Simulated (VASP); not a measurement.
Computed with LDA (Ceperley-Alder, Perdew-Zunger), VASP's LDA PAW potentials (set 64) (plane waves; VASP).

The input files of a VASP run:

### INCAR
```
SYSTEM = Ba
PREC = Accurate
ENCUT = 500
EDIFF = 1E-6
NELM = 100
ALGO = Normal
LREAL = .FALSE.
LASPH = .TRUE.
ISMEAR = 1
SIGMA = 0.1
LMAXMIX = 4
LWAVE = .FALSE.
LCHARG = .FALSE.
IBRION = 2
ISIF = 3
NSW = 40
EDIFFG = -0.02
PSTRESS = 450
```

**POSCAR**
```
Ba
1
   -1.8317465358     1.8317465358     1.8317465358
    1.8317465358    -1.8317465358     1.8317465358
    1.8317465358     1.8317465358    -1.8317465358
Ba
1
Direct
  0.0000000000   0.0000000000   0.0000000000
```

KPOINTS:
```
Automatic mesh
0
Gamma
14 14 14
0 0 0
```

POTCAR, in this order: Ba_sv (LDA.64 set). Program: vasp_std.

Output

File OSZICAR:
```
       N       E                     dE             d eps       ncg     rms          rms(c)
DAV:   1     0.431021164699E+02    0.43102E+02   -0.53558E+03  1888   0.102E+03
DAV:   2    -0.307529418467E+00   -0.43410E+02   -0.42467E+02  2635   0.159E+02
DAV:   3    -0.108017619651E+01   -0.77265E+00   -0.76535E+00  2200   0.214E+01
DAV:   4    -0.108856702865E+01   -0.83908E-02   -0.83836E-02  2702   0.196E+00
DAV:   5    -0.108863373720E+01   -0.66709E-04   -0.66704E-04  2262   0.117E-01    0.110E+01
DAV:   6    -0.870540006245E+00    0.21809E+00   -0.21604E-01  2530   0.365E+00    0.572E+00
DAV:   7    -0.792400305156E+00    0.78140E-01   -0.20442E-01  2689   0.347E+00    0.456E-01
DAV:   8    -0.791451081592E+00    0.94922E-03   -0.33081E-03  2732   0.442E-01    0.551E-02
DAV:   9    -0.791406948708E+00    0.44133E-04   -0.26395E-05  2197   0.406E-02    0.204E-02
DAV:  10    -0.791392652298E+00    0.14296E-04   -0.10037E-05  2694   0.231E-02    0.143E-03
DAV:  11    -0.791392677374E+00   -0.25076E-07   -0.22195E-08  1109   0.147E-03
   1 F= 0.61135179E+01 E0= 0.61131762E+01  d E =0.611352E+01
       N       E                     dE             d eps       ncg     rms          rms(c)
DAV:   1    -0.513097326301E+01   -0.43396E+01   -0.22614E+02  2104   0.133E+02    0.297E+01
DAV:   2     0.813669240172E+00    0.59446E+01   -0.70509E+00  2087   0.232E+01    0.902E+00
DAV:   3     0.229521957698E+01    0.14816E+01   -0.62836E+00  2766   0.188E+01    0.375E+00
DAV:   4     0.223107611125E+01   -0.64143E-01   -0.45343E-02  2794   0.168E+00    0.117E+00
DAV:   5     0.220604493882E+01   -0.25031E-01   -0.55081E-02  2622   0.147E+00    0.275E-01
DAV:   6     0.220632268949E+01    0.27775E-03   -0.97804E-04  2507   0.336E-01    0.119E-01
DAV:   7     0.220583860219E+01   -0.48409E-03   -0.32890E-04  2885   0.119E-01    0.598E-03
DAV:   8     0.220583836008E+01   -0.24211E-06   -0.29470E-06  1873   0.160E-02
   2 F= 0.70563233E+01 E0= 0.70564648E+01  d E =0.942805E+00
       N       E                     dE             d eps       ncg     rms          rms(c)
DAV:   1    -0.354494316771E+01   -0.57508E+01   -0.94449E+01  1912   0.813E+01    0.172E+01
DAV:   2    -0.112150084896E+01    0.24234E+01   -0.69456E+00  2079   0.234E+01    0.762E+00
DAV:   3    -0.277525068066E+00    0.84398E+00   -0.45775E+00  2575   0.159E+01    0.244E+00
DAV:   4    -0.282702728057E+00   -0.51777E-02   -0.46091E-02  1939   0.217E+00    0.133E+00
DAV:   5    -0.313028617048E+00   -0.30326E-01   -0.96884E-03  2777   0.714E-01    0.484E-01
DAV:   6    -0.315254548456E+00   -0.22259E-02   -0.21651E-03  2394   0.421E-01    0.806E-02
DAV:   7    -0.315241380314E+00    0.13168E-04   -0.12980E-04  2133   0.123E-01    0.163E-02
DAV:   8    -0.315243466295E+00   -0.20860E-05   -0.54444E-06  2282   0.179E-02    0.573E-03
DAV:   9    -0.315243573626E+00   -0.10733E-06   -0.37147E-07   962   0.609E-03
   3 F= 0.59913306E+01 E0= 0.59914413E+01  d E =-.122187E+00
       N       E                     dE             d eps       ncg     rms          rms(c)
DAV:   1    -0.271447806212E+00    0.43796E-01   -0.98203E-02  1915   0.266E+00    0.499E-01
DAV:   2    -0.268691753942E+00    0.27561E-02   -0.52292E-03  1967   0.671E-01    0.177E-01
DAV:   3    -0.267917342049E+00    0.77441E-03   -0.33384E-03  2570   0.430E-01    0.631E-02
DAV:   4    -0.267941779007E+00   -0.24437E-04   -0.29790E-05  2020   0.514E-02    0.261E-02
DAV:   5    -0.267957919614E+00   -0.16141E-04   -0.21586E-05  2724   0.261E-02    0.537E-03
DAV:   6    -0.267958525184E+00   -0.60557E-06   -0.19642E-07  1021   0.413E-03
   4 F= 0.59897352E+01 E0= 0.59897889E+01  d E =-.123783E+00
       N       E                     dE             d eps       ncg     rms          rms(c)
DAV:   1    -0.243545587017E+00    0.24412E-01   -0.27108E-02  1915   0.140E+00    0.258E-01
DAV:   2    -0.242810009927E+00    0.73558E-03   -0.14437E-03  1960   0.352E-01    0.910E-02
DAV:   3    -0.242607632586E+00    0.20238E-03   -0.90430E-04  2570   0.223E-01    0.332E-02
DAV:   4    -0.242614604058E+00   -0.69715E-05   -0.78753E-06  2026   0.263E-02    0.144E-02
DAV:   5    -0.242619543762E+00   -0.49397E-05   -0.61104E-06  2648   0.139E-02    0.280E-03
DAV:   6    -0.242619708710E+00   -0.16495E-06   -0.57098E-08   942   0.226E-03
   5 F= 0.59895381E+01 E0= 0.59895909E+01  d E =-.123980E+00
```

### OUTCAR
```
------------------------ aborting loop because EDIFF is reached ----------------------------------------
  FORCE on cell =-STRESS in cart. coord.  units (eV):
  Direction    XX          YY          ZZ          XY          YZ          ZX
  --------------------------------------------------------------------------------------
  Total        6.2425309      6.2425309      6.2425309      0.0000000      0.0000000      0.0000000
  in kB      450.7490065    450.7490065    450.7490065      0.0000000      0.0000000      0.0000000
  external PRESSURE =       0.7490065 kB  Pullay stress =     450.0000000 kB
  volume of cell :       22.19
      direct lattice vectors                 reciprocal lattice vectors
    -1.770212917  1.770212917  1.770212917     0.000000000  0.282451899  0.282451899
     1.770212917 -1.770212917  1.770212917     0.282451899  0.000000000  0.282451899
     1.770212917  1.770212917 -1.770212917     0.282451899  0.282451899  0.000000000
 POSITION                                       TOTAL-FORCE (eV/Angst)
 -----------------------------------------------------------------------------------
      0.00000      0.00000      0.00000         0.000000      0.000000     -0.000000
 -----------------------------------------------------------------------------------
    total drift:                                0.000000     -0.000000      0.000000
  FREE ENERGIE OF THE ION-ELECTRON SYSTEM (eV)
  ---------------------------------------------------
  free  energy   TOTEN  =        -0.2426197087 eV

  energy  without entropy=       -0.2424612238  energy(sigma->0) =       -0.24256688
  enthalpy is  TOTEN    =         5.9895380552 eV   P V=        6.2321577639

 reached required accuracy - stopping structural energy minimisation
```
(Selected blocks of OUTCAR.)

CONTCAR:
```
Ba
   1.00000000000000
    -1.7702129167390714    1.7702129167390714    1.7702129167390714
     1.7702129167390714   -1.7702129167390714    1.7702129167390714
     1.7702129167390714    1.7702129167390714   -1.7702129167390714
  Ba
     1
Direct
     0.0000000000000000    0.0000000000000000    0.0000000000000000
```

Energy and stress use the plane-wave basis of the starting cell.

The crystal is Ba in the bcc structure, which is hypothetical at this pressure: real barium leaves bcc for other phases at far lower pressure. This run relaxes it under an external pressure of 45 GPa. Symmetry was kept, so distortions that lower it aren't found.
